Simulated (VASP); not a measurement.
Output of a VASP run:

OUTCAR:
```
 ion  position               nearest neighbor table
   1  0.000  0.500  0.263-   8 3.35   8 3.35   8 3.35   8 3.35   7 3.35   2 4.74   2 4.74   2 4.74
                             2 4.74
   2  0.500  0.000  0.358-  10 3.35   7 3.35   7 3.35   7 3.35   7 3.35   8 3.35   3 4.74   3 4.74
                             3 4.74   3 4.74   1 4.74   1 4.74   1 4.74   1 4.74
   3  0.000  0.500  0.453-   7 3.35  10 3.35  10 3.35  10 3.35  10 3.35   9 3.35   2 4.74   2 4.74
                             2 4.74   2 4.74   4 4.74   4 4.74   4 4.74   4 4.74
   4  0.500  0.000  0.547-  12 3.35   9 3.35   9 3.35   9 3.35   9 3.35  10 3.35   5 4.74   5 4.74
                             5 4.74   5 4.74   3 4.74   3 4.74   3 4.74   3 4.74
   5  0.000  0.500  0.642-   9 3.35  12 3.35  12 3.35  12 3.35  12 3.35  11 3.35   4 4.74   4 4.74
                             4 4.74   4 4.74   6 4.74   6 4.74   6 4.74   6 4.74
   6  0.500  0.000  0.737-  11 3.35  11 3.35  11 3.35  11 3.35  12 3.35   5 4.74   5 4.74   5 4.74
                             5 4.74
   7  0.000  0.500  0.358-   3 3.35   2 3.35   2 3.35   2 3.35   2 3.35   1 3.35
   8  0.500  0.000  0.263-   1 3.35   1 3.35   1 3.35   1 3.35   2 3.35
   9  0.000  0.500  0.547-   5 3.35   4 3.35   4 3.35   4 3.35   4 3.35   3 3.35
  10  0.500  0.000  0.453-   2 3.35   3 3.35   3 3.35   3 3.35   3 3.35   4 3.35
  11  0.000  0.500  0.737-   6 3.35   6 3.35   6 3.35   6 3.35   5 3.35
  12  0.500  0.000  0.642-   4 3.35   5 3.35   5 3.35   5 3.35   5 3.35   6 3.35
  LATTYP: Found a simple tetragonal cell.
 ALAT       =     4.7372197616
 C/A-ratio  =     7.4665311773
 Subroutine PRICEL returns:
 Original cell was already a primitive cell.
 Subroutine GETGRP returns: Found 16 space group operations
The static configuration has the point symmetry D_2d.
 The point group associated with its full space group is D_4h.
The dynamic configuration has the point symmetry D_2d.
 Subroutine INISYM returns: Found 16 space group operations
 Subroutine IBZKPT returns following result:
 Found      6 irreducible k-points:

 Following reciprocal coordinates:
            Coordinates               Weight
  0.000000  0.000000  0.000000      1.000000
  0.250000  0.000000  0.000000      4.000000
  0.500000  0.000000  0.000000      2.000000
  0.250000  0.250000  0.000000      4.000000
  0.500000  0.250000  0.000000      4.000000
  0.500000  0.500000  0.000000      1.000000
   k-points           NKPTS =      6   k-points in BZ     NKDIM =      6   number of bands    NBANDS=     57
   number of dos      NEDOS =    301   number of ions     NIONS =     12
   total plane-waves  NPLWV = 103680
   dimension x,y,z NGX =    24 NGY =   24 NGZ =  180
   dimension x,y,z NGXF=    48 NGYF=   48 NGZF=  360
   ions per type =               6   6
   PREC   = normal    normal or accurate (medium, high low for compatibility)
   ISTART =      0    job   : 0-new  1-cont  2-samecut
   ICHARG =      2    charge: 1-file 2-atom 10-const
   ISPIN  =      1    spin polarized calculation?
   LNONCOLLINEAR =      F non collinear calculations
   LSORBIT =      F    spin-orbit coupling
   INIWAV =      1    electr: 0-lowe 1-rand  2-diag
   ENCUT  =  400.0 eV  29.40 Ry    5.42 a.u.   7.73  7.73 57.68*2*pi/ulx,y,z
   NELM   =    100;   NELMIN=  4; NELMDL= -5     # of ELM steps
   EDIFF  = 0.1E-04   stopping-criterion for ELM
   LREAL  =      F    real-space projection
   NLSPLINE    = F    spline interpolate recip. space projectors
   LMAXMIX     =    4 max onsite mixed and CHGCAR
   VOSKOWN=      0    Vosko Wilk Nusair interpolation
   EDIFFG = -.3E-01   stopping-criterion for IOM
   NSW    =     50    number of steps for IOM
   NBLOCK =      1;   KBLOCK =     50    inner block; outer block
   IBRION =      2    ionic relax: 0-MD 1-quasi-New 2-CG
   NFREE  =      1    steps in history (QN), initial steepest desc. (CG)
   ISIF   =      2    stress and relaxation
   ISYM   =      2    0-nonsym 1-usesym 2-fastsym
   TEIN   =    0.0    initial temperature
   TEBEG  =    0.0;   TEEND  =   0.0 temperature during run
   SMASS  =  -3.00    Nose mass-parameter (am)
   PSTRESS=    0.0 pullay stress
   NELECT =      96.0000    total number of electrons
   EFERMI =   0.00;   METHOD = LEGACY
   ISMEAR =     0;   SIGMA  =   0.05  broadening in eV -4-tet -1-fermi 0-gaus
   IALGO  =     38    algorithm
   LDIAG  =      T    sub-space diagonalisation (order eigenvalues)
   IMIX   =      4    mixing-type and parameters
     AMIX     =   0.40;   BMIX     =  1.00
     AMIX_MAG =   1.60;   BMIX_MAG =  1.00
     AMIN     =   0.10
...
```

**OSZICAR**
```
       N       E                     dE             d eps       ncg     rms          rms(c)
DAV:   1     0.789561073404E+03    0.78956E+03   -0.33474E+04   764   0.108E+03
DAV:   2     0.770469352956E+02   -0.71251E+03   -0.69571E+03   948   0.262E+02
DAV:   3    -0.386656584880E+02   -0.11571E+03   -0.11538E+03   871   0.102E+02
DAV:   4    -0.423240200658E+02   -0.36584E+01   -0.36534E+01   824   0.239E+01
DAV:   5    -0.425402216293E+02   -0.21620E+00   -0.21616E+00  1136   0.424E+00    0.717E+00
DAV:   6    -0.400064379999E+02    0.25338E+01   -0.56648E+00   792   0.573E+00    0.578E+00
DAV:   7    -0.397804758914E+02    0.22596E+00   -0.94771E-01   936   0.237E+00    0.410E+00
DAV:   8    -0.397687579420E+02    0.11718E-01   -0.18170E-01   815   0.168E+00    0.696E-01
DAV:   9    -0.397589052654E+02    0.98527E-02   -0.89664E-02   904   0.771E-01    0.361E-01
DAV:  10    -0.397576975677E+02    0.12077E-02   -0.16981E-02   840   0.443E-01    0.254E-01
DAV:  11    -0.397548320559E+02    0.28655E-02   -0.10011E-02   840   0.281E-01    0.769E-02
DAV:  12    -0.397555113682E+02   -0.67931E-03   -0.11823E-03   960   0.110E-01    0.608E-02
DAV:  13    -0.397568426857E+02   -0.13313E-02   -0.14335E-03   798   0.133E-01    0.518E-02
DAV:  14    -0.397574086519E+02   -0.56597E-03   -0.40231E-04   781   0.661E-02    0.368E-02
DAV:  15    -0.397582324327E+02   -0.82378E-03   -0.12914E-04   791   0.404E-02    0.129E-02
DAV:  16    -0.397586201111E+02   -0.38768E-03   -0.23078E-05   592   0.169E-02    0.905E-03
DAV:  17    -0.397590798692E+02   -0.45976E-03   -0.28618E-05   590   0.168E-02    0.380E-03
DAV:  18    -0.397592031009E+02   -0.12323E-03   -0.10509E-05   535   0.854E-03    0.389E-03
DAV:  19    -0.397592863257E+02   -0.83225E-04   -0.53693E-06   534   0.556E-03    0.246E-03
DAV:  20    -0.397593611477E+02   -0.74822E-04   -0.80825E-06   542   0.582E-03    0.179E-03
DAV:  21    -0.397593853498E+02   -0.24202E-04   -0.14011E-06   478   0.335E-03    0.100E-03
DAV:  22    -0.397594098204E+02   -0.24471E-04   -0.11258E-06   486   0.257E-03    0.117E-03
DAV:  23    -0.397594226247E+02   -0.12804E-04   -0.58993E-07   464   0.187E-03    0.663E-04
DAV:  24    -0.397594298919E+02   -0.72672E-05   -0.36588E-07   462   0.141E-03
   1 F= -.39759430E+02 E0= -.39759430E+02  d E =-.397594E+02
       N       E                     dE             d eps       ncg     rms          rms(c)
DAV:   1    -0.397596463397E+02   -0.22372E-03   -0.28383E-02   764   0.482E-01    0.452E-02
DAV:   2    -0.397597172096E+02   -0.70870E-04   -0.78981E-04   767   0.984E-02    0.194E-02
DAV:   3    -0.397597164109E+02    0.79866E-06   -0.35235E-05   640   0.159E-02    0.125E-02
DAV:   4    -0.397597150281E+02    0.13828E-05   -0.78875E-06   488   0.113E-02
   2 F= -.39759715E+02 E0= -.39759715E+02  d E =-.285136E-03
       N       E                     dE             d eps       ncg     rms          rms(c)
DAV:   1    -0.397597350062E+02   -0.18595E-04   -0.25455E-01   743   0.144E+00    0.134E-01
DAV:   2    -0.397603741384E+02   -0.63913E-03   -0.70847E-03   784   0.294E-01    0.587E-02
DAV:   3    -0.397603754542E+02   -0.13159E-05   -0.34806E-04   992   0.480E-02    0.386E-02
DAV:   4    -0.397603629074E+02    0.12547E-04   -0.46021E-05   696   0.276E-02    0.231E-02
DAV:   5    -0.397603638010E+02   -0.89354E-06   -0.20605E-05   616   0.189E-02
   3 F= -.39760364E+02 E0= -.39760364E+02  d E =-.933909E-03
```

### OUTCAR
```
------------------------ aborting loop because EDIFF is reached ----------------------------------------
  FORCE on cell =-STRESS in cart. coord.  units (eV):
  Direction    XX          YY          ZZ          XY          YZ          ZX
  --------------------------------------------------------------------------------------
  Total       -0.8032014     -0.8032014     -0.2697194      0.0000000      0.0000000     -0.0000000
  in kB       -1.6212335     -1.6212335     -0.5444190      0.0000000      0.0000000     -0.0000000
  external PRESSURE =      -1.2622953 kB  Pullay stress =       0.0000000 kB
  volume of cell :      793.76
      direct lattice vectors                 reciprocal lattice vectors
     4.737219762  0.000000000  0.000000000     0.211094281  0.000000000  0.000000000
     0.000000000  4.737219762  0.000000000     0.000000000  0.211094281  0.000000000
     0.000000000  0.000000000 35.370599044     0.000000000  0.000000000  0.028272069
  FREE ENERGIE OF THE ION-ELECTRON SYSTEM (eV)
  ---------------------------------------------------
  free  energy   TOTEN  =       -39.7603638010 eV

  energy  without entropy=      -39.7603638010  energy(sigma->0) =      -39.76036380

 reached required accuracy - stopping structural energy minimisation
```
(Selected blocks of OUTCAR.)

File POSCAR:
```
RbCl(100) slab
1
    4.7372197616    -0.0000000000    -0.0000000000
   -0.0000000000     4.7372197616     0.0000000000
    0.0000000000     0.0000000000    35.3705990439
Rb Cl
6 6
Direct
  0.0000000000   0.5000000000   0.2632410000
  0.5000000000   0.0000000000   0.3579450000
  0.0000000000   0.5000000000   0.4526480000
  0.5000000000   0.0000000000   0.5473520000
  0.0000000000   0.5000000000   0.6420550000
  0.5000000000   0.0000000000   0.7367590000
  0.0000000000   0.5000000000   0.3579450000
  0.5000000000   0.0000000000   0.2632410000
  0.0000000000   0.5000000000   0.5473520000
  0.5000000000   0.0000000000   0.4526480000
  0.0000000000   0.5000000000   0.7367590000
  0.5000000000   0.0000000000   0.6420550000
```

Task: Reconstruct the remaining input files.

Result: One answer among several that fit: the input of the run itself, PBE GGA, plane waves, VASP's PBE PAW potentials (set 64).

**KPOINTS**
```
K-points
0
gamma
4 4 1
0 0 0
```

INCAR:
```
SYSTEM  =  RbCl(100) slab
PREC  =  Normal; ENCUT  =  400; LREAL  =  F
LASPH  =  T
EDIFF  =  1E-5; NELM  =  100; NELMIN  =  4
ALGO  =  Normal; LMAXMIX  =  4
ISMEAR  =  0; SIGMA  =  0.05
GGA  =  PE
IBRION  =  2; NSW  =  50; ISIF  =  2
EDIFFG  =  -0.03
LWAVE  =  T; LCHARG  =  F
DIPOL  =  0.5 0.5 0.5
LDIPOL  =  T; IDIPOL  =  3
```

POTCAR, in this order: Rb_sv Cl (PBE.64 set). Program: vasp_std.

The cell is a thin slab with vacuum, built from RbCl (rock salt): (100) face.
